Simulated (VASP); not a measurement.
Given:

```
CELL_PARAMETERS angstrom
      0.00000     2.83312     2.83312
      2.83312     0.00000     2.83312
      2.83312     2.83312     0.00000
ATOMIC_POSITIONS crystal
  Mg 0.00000 0.00000 0.00000
  S  0.75000 0.75000 0.75000
```

All values below come from G0W0 on PBE orbitals, VASP's PBE PAW potentials (set 64) (plane waves; VASP 6.6.1). Settings: PREC = Normal, 500 eV cut-off, 4×4×4 Γ-centred mesh, Gaussian smearing of 0.010 eV, potentials Mg_sv_GW S_GW.

The mesh is coarse and the basis finite, so the quasiparticle values are not converged.

NBANDS = 88, ENCUTGW = 170 eV, NOMEGA = 64. The PBE levels (eV) that the step starts from are:

| state | KS energy | filling |
|---|---|---|
| k1 (0.00, 0.00, 0.00), band 5 | -9.95 | 2 |
| k1 (0.00, 0.00, 0.00), band 6 | 1.31 | 2 |
| k1 (0.00, 0.00, 0.00), band 7 | 1.31 | 2 |
| k1 (0.00, 0.00, 0.00), band 8 | 1.31 | 2 |
| k1 (0.00, 0.00, 0.00), band 9 | 4.76 | 0 |
| k1 (0.00, 0.00, 0.00), band 10 | 9.24 | 0 |
| k1 (0.00, 0.00, 0.00), band 11 | 9.24 | 0 |
| k1 (0.00, 0.00, 0.00), band 12 | 9.24 | 0 |
| k2 (0.25, 0.00, 0.00), band 5 | -9.63 | 2 |
| k2 (0.25, 0.00, 0.00), band 6 | -0.53 | 2 |
| k2 (0.25, 0.00, 0.00), band 7 | 1.14 | 2 |
| k2 (0.25, 0.00, 0.00), band 8 | 1.14 | 2 |
| k2 (0.25, 0.00, 0.00), band 9 | 6.27 | 0 |
| k2 (0.25, 0.00, 0.00), band 10 | 9.08 | 0 |
| k2 (0.25, 0.00, 0.00), band 11 | 9.45 | 0 |
| k2 (0.25, 0.00, 0.00), band 12 | 9.45 | 0 |
| k8 (-0.25, 0.50, 0.25), band 5 | -9.04 | 2 |
| k8 (-0.25, 0.50, 0.25), band 6 | -0.98 | 2 |
| k8 (-0.25, 0.50, 0.25), band 7 | -0.51 | 2 |
| k8 (-0.25, 0.50, 0.25), band 8 | 0.00 | 2 |
| k8 (-0.25, 0.50, 0.25), band 9 | 6.84 | 0 |
| k8 (-0.25, 0.50, 0.25), band 10 | 9.20 | 0 |
| k8 (-0.25, 0.50, 0.25), band 11 | 9.49 | 0 |
| k8 (-0.25, 0.50, 0.25), band 12 | 9.83 | 0 |

**Question.** Give the quasiparticle energies and renormalisation factors Z.

**Answer.** 
```tsv
state	QP energy (eV)	Z
k1 (0.00, 0.00, 0.00), band 5	-11.01	0.71
k1 (0.00, 0.00, 0.00), band 6	0.22	0.77
k1 (0.00, 0.00, 0.00), band 7	0.22	0.77
k1 (0.00, 0.00, 0.00), band 8	0.22	0.77
k1 (0.00, 0.00, 0.00), band 9	5.29	0.81
k1 (0.00, 0.00, 0.00), band 10	10.19	0.79
k1 (0.00, 0.00, 0.00), band 11	10.19	0.79
k1 (0.00, 0.00, 0.00), band 12	10.19	0.79
k2 (0.25, 0.00, 0.00), band 5	-10.66	0.70
k2 (0.25, 0.00, 0.00), band 6	-1.79	0.76
k2 (0.25, 0.00, 0.00), band 7	0.03	0.77
k2 (0.25, 0.00, 0.00), band 8	0.03	0.77
k2 (0.25, 0.00, 0.00), band 9	6.92	0.80
k2 (0.25, 0.00, 0.00), band 10	9.92	0.79
k2 (0.25, 0.00, 0.00), band 11	10.36	0.79
k2 (0.25, 0.00, 0.00), band 12	10.36	0.79
k8 (-0.25, 0.50, 0.25), band 5	-9.99	0.71
k8 (-0.25, 0.50, 0.25), band 6	-2.28	0.76
k8 (-0.25, 0.50, 0.25), band 7	-1.81	0.76
k8 (-0.25, 0.50, 0.25), band 8	-1.23	0.76
k8 (-0.25, 0.50, 0.25), band 9	7.37	0.80
k8 (-0.25, 0.50, 0.25), band 10	10.28	0.78
k8 (-0.25, 0.50, 0.25), band 11	10.23	0.80
k8 (-0.25, 0.50, 0.25), band 12	10.59	0.79
```
On the mesh the gap opens from 3.44 to 5.07 eV.

The structure comes from a computed database's MgS entry (F-43m); how it stands against other phases isn't given here. The cell was not relaxed at this level. The k-mesh is coarse (spacing up to 0.48 per Å, 2π included), so the numbers may not be converged in it.
